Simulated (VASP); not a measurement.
These are PBE GGA, VASP's PBE PAW potentials (set 64) (plane waves; VASP) values and carry that method's errors.

Gaps are without spin-orbit coupling.

```json
{
 "volume_per_atom": "29.97 Å^3/atom",
 "band gap (over mesh and band path)": "0.43 eV",
 "smallest direct gap (over mesh and band path)": "0.43 eV",
 "hill_bulk_modulus": "47.4 GPa",
 "hill_shear_modulus": "27.5 GPa"
}
```

Which relaxed crystal gives these values?
(A) AlN, P6_3mc (186)
(B) Mg3Sb2, P-3m1 (164)
(C) CaO, Fm-3m (225)
(D) PbSe, Fm-3m (225)

D, PbSe, Fm-3m (225)
